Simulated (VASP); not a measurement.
# IrRu3 (Cmmm) in VASP: single point with PBE

Aim: the single point of IrRu3 with PBE.

All numbers are computed with VASP 6.6.1; they aren't measurements. Logs are shortened: lines on timing, memory, paths and dates and some standing lists are left out, and cuts for length are marked.

## 1. The cell of the first run

Symmetry: Cmmm, No. 65, orthorhombic system. Conventional cell: a = 5.407 Å, b = 7.651 Å, c = 2.703 Å, α = 90.00°, β = 90.00°, γ = 90.00°. Ru (site symmetry 2/m) has 8 Ru at 2.70 Å and 4 Ir at 2.70 Å within 3.6 Å. Ru (site symmetry mmm) has 10 Ru at 2.70 Å and 2 Ir at 2.70 Å within 3.6 Å. Ru (site symmetry 2/m) has 8 Ru at 2.70 Å and 4 Ir at 2.70 Å within 3.6 Å. Within 3.6 Å of Ir (site symmetry mmm) lie 2 Ir at 2.70 Å and 10 Ru at 2.70 Å.

## 2. Single point, PBE

INCAR reads:

```
PREC = Accurate
ENCUT = 500
EDIFF = 1E-6
ISMEAR = 0
SIGMA = 0.2
LREAL = False
LASPH = True
NELM = 120
ALGO = Normal
ISIF = 2
LWAVE = False
LCHARG = False
GGA = PE
NBANDS = 61
GGA_COMPAT = False
```

KPOINTS reads:

```
regular mesh
0
Gamma
  8 6 4
```

POSCAR reads:

```
IrRu3
1.0
    0.0000000000      0.0000000000      2.7028574868
   -2.7036353508     -3.8254547819      0.0000000000
    8.1109060525     -3.8254547819      0.0000000000
Ru Ir
6 2
Direct
    1.0000000000      0.5000000000      1.0000000000
    0.0000000000      1.0000000000      0.5000000000
    0.5000000000      0.7500000000      0.2500000000
    0.5000000000      0.2500000000      0.7500000000
    0.0000000000      0.2500000000      0.2500000000
    1.0000000000      0.7500000000      0.7500000000
    0.5000000000      1.0000000000      0.0000000000
    0.5000000000      0.5000000000      0.5000000000
```

Potentials or basis: VASP PAW PBE potentials, release 64 (Ru_pv, Ir).

The run is started by

```console
> cat potpaw_PBE.64/Ru_pv/POTCAR potpaw_PBE.64/Ir/POTCAR > POTCAR
> mpirun -np 1 vasp_std > vasp.out
```

OUTCAR:

```text
PREC = Accurate
   ENCUT = 500
   EDIFF = 1E-6
   ISMEAR = 0
   LREAL = False
   LASPH = True
   NELM = 120
   ISIF = 2
   GGA = PE

 ion  position               nearest neighbor table
   1  0.000  0.500  0.000-   5 2.70   6 2.70   7 2.70   7 2.70   7 2.70   7 2.70   3 2.70   4 2.70
                             3 2.70   4 2.70
   2  0.000  0.000  0.500-   5 2.70   6 2.70   8 2.70   8 2.70   8 2.70   8 2.70   3 2.70   4 2.70
                             3 2.70   4 2.70
   3  0.500  0.750  0.250-   7 2.70   8 2.70   5 2.70   5 2.70   5 2.70   5 2.70   1 2.70   2 2.70
                             1 2.70   2 2.70
   4  0.500  0.250  0.750-   7 2.70   8 2.70   6 2.70   6 2.70   6 2.70   6 2.70   1 2.70   2 2.70
                             1 2.70   2 2.70
   5  0.000  0.250  0.250-   1 2.70   2 2.70   3 2.70   3 2.70   3 2.70   3 2.70   8 2.70   7 2.70
                             8 2.70   7 2.70
   6  0.000  0.750  0.750-   1 2.70   2 2.70   4 2.70   4 2.70   4 2.70   4 2.70   8 2.70   7 2.70
                             8 2.70   7 2.70
   7  0.500  0.000  0.000-   3 2.70   4 2.70   1 2.70   1 2.70   1 2.70   1 2.70   6 2.70   5 2.70
                             6 2.70   5 2.70
   8  0.500  0.500  0.500-   3 2.70   4 2.70   2 2.70   2 2.70   2 2.70   2 2.70   6 2.70   5 2.70
                             6 2.70   5 2.70

  LATTYP: Found a simple monoclinic cell.
 ALAT       =     4.6844154810
 B/A-ratio  =     0.5769892739
 C/A-ratio  =     1.9143840200
 COS(beta)  =    -0.1736501582

  Lattice vectors:

 A1 = (  -2.7036353508,  -3.8254547819,   0.0000000000)
 A2 = (   0.0000000000,   0.0000000000,  -2.7028574868)
 A3 = (   8.1109060525,  -3.8254547819,   0.0000000000)

Analysis of symmetry for initial positions (statically):
=====================================================================
 Subroutine PRICEL returns following result:

  LATTYP: Found a base centered orthorhombic cell.
 ALAT       =     5.4072707017
 B/A-ratio  =     1.4149300055
 C/A-ratio  =     0.4998561448

  Lattice vectors:

 A1 = (   2.7036353508,  -3.8254547819,   0.0000000000)
 A2 = (   2.7036353508,   3.8254547819,   0.0000000000)
 A3 = (   0.0000000000,   0.0000000000,   2.7028574868)

   2 primitive cells build up your supercell.

 Routine SETGRP: Setting up the symmetry group for a
 simple monoclinic supercell.

 Subroutine GETGRP returns: Found  4 space group operations
 (whereof  4 operations were pure point group operations)
 out of a pool of  4 trial point group operations.

The static configuration has the point symmetry C_2h.

[... 133 lines left out ...]
   NFREE  =      0    steps in history (QN), initial steepest desc. (CG)
   ISIF   =      2    stress and relaxation
   ISYM   =      2    0-nonsym 1-usesym 2-fastsym
   POTIM  = 0.5000    time-step for ionic-motion
   TEBEG  =    0.0;   TEEND  =   0.0 temperature during run
   PSTRESS=    0.0 pullay stress
   NELECT =     102.0000    total number of electrons
   NUPDOWN=      -1.0000    fix difference up-down
   EMIN   =  10.00;   EMAX   =-10.00  energy-range for DOS
   EFERMI =   0.00;   METHOD = LEGACY
   ISMEAR =     0;   SIGMA  =   0.20  broadening in eV -4-tet -1-fermi 0-gaus
   EFERMI_NEDOS =   21; number of points for ismear=-14 and -15
   IALGO  =     38    algorithm
   IMIX   =      4    mixing-type and parameters
     AMIX     =   0.40;   BMIX     =  1.00
     AMIX_MAG =   1.60;   BMIX_MAG =  1.00
  volume/ion in A,a.u.               =      13.98        94.32
  Fermi-wavevector in a.u.,A,eV,Ry     =   1.587706  3.000329 34.297711  2.520811
  Thomas-Fermi vector in A             =   2.686822
   LORBIT       =      0    0 simple, 1 ext, 2 COOP (PROOUT), +10 PAW based schemes
   GGA     = PE    functional components
   LHFCALC =     F    Hartree Fock is set to
   AEXX    =    0.0000 exact exchange contribution
   IVDW    =     0    specifies the selected vdW correction
   LEPSILON=     F    determine dielectric tensor
   LRPA    =     F    only Hartree local field effects (RPA)
 non-spin polarized calculation
 Gauss-broadening in eV      SIGMA  =   0.20
  energy-cutoff  :      500.00
  volume of cell :      111.82
 maximum number of plane-waves:      2880
 NGX is ok and might be reduce to    20
   NGX =  9   NGY = 17   NGZ = 33

 number of electron     102.0000034 magnetization

 Free energy of the ion-electron system (eV)
  ---------------------------------------------------
  ext. energy  EPLUGINS =         0.00000000
  ---------------------------------------------------
  free energy    TOTEN  =       -72.99715260 eV

  energy without entropy =      -72.84848911  energy(sigma->0) =      -72.92282085

 E-fermi :  11.7919     XC(G=0): -13.9716

 val. band max:       11.7918547379   @ k =   0.1250   0.5000   0.5000
 cond. band min:      11.7952664763   @ k =   0.2500   0.5000   0.2500
 fundamental gap:      0.0034117384
 Fermi energy:        11.7918849960

 k-point     1 :       0.0000    0.0000    0.0000
  band No.  band energies     occupation
      1     -31.6287      2.00000
      2     -31.4946      2.00000
      3     -31.4214      2.00000
      4     -31.3290      2.00000
      5     -31.2264      2.00000
      6     -31.1913      2.00000
[... 1525 lines left out ...]
     60      13.3980      0.00000
     61      15.7254      0.00000

 [... further k-points ...]

------------------------ aborting loop because EDIFF is reached ----------------------------------------

  FORCE on cell =-STRESS in cart. coord.  units (eV):
  Direction    XX          YY          ZZ          XY          YZ          ZX
  --------------------------------------------------------------------------------------
  -------------------------------------------------------------------------------------
  Total        0.2254480      0.3460127     -0.5372037      0.1171864      0.0000000      0.0000000
  in kB        3.2302985      4.9577918     -7.6972436      1.6790886      0.0000000      0.0000000
  external PRESSURE =       0.1636156 kB  Pullay stress =       0.0000000 kB

 VOLUME and BASIS-vectors are now :
 -----------------------------------------------------------------------------
  energy-cutoff  :      500.00
  volume of cell :      111.82
      direct lattice vectors                 reciprocal lattice vectors
     0.000000000  0.000000000  2.702857487     0.000000000  0.000000000  0.369978811
    -2.703635351 -3.825454782  0.000000000    -0.092468091 -0.196055121  0.000000000
     8.110906053 -3.825454782  0.000000000     0.092468091 -0.065351707  0.000000000

 POSITION                                       TOTAL-FORCE (eV/Angst)
 -----------------------------------------------------------------------------------
     -1.35182     -1.91273      0.00000        -0.000000      0.000000     -0.000000
      4.05545     -1.91273      0.00000         0.000000      0.000000     -0.000000
      0.00000     -3.82545      1.35143         0.000000     -0.000000      0.000000
      5.40727     -3.82545      1.35143        -0.000000      0.000000     -0.000000
      1.35182     -1.91273      0.00000         0.000000      0.000000      0.000000
      4.05545     -5.73818      0.00000         0.000000     -0.000000      0.000000
      0.00000      0.00000      1.35143         0.000000      0.000000      0.000000
      2.70364     -3.82545      1.35143         0.000000     -0.000000      0.000000
 -----------------------------------------------------------------------------------
    total drift:                                0.000000     -0.000000     -0.000000

  FREE ENERGIE OF THE ION-ELECTRON SYSTEM (eV)
  ---------------------------------------------------
  free  energy   TOTEN  =       -72.9971525977 eV

  energy  without entropy=      -72.8484891082  energy(sigma->0) =      -72.92282085
```

It took 12 min on 1 thread of Oxide Virtual Turin-like, shared host; peak memory 0.42 GiB.

What came out:

```yaml
Free_energy: -72.9972 eV
Pressure: 0.0 GPa
Band_gap_on_the_k_mesh: zero (bands 51 and 52 overlap by 2.35 eV)
```

Caveat: spin-orbit coupling is left out, which moves the levels of the heavy elements.
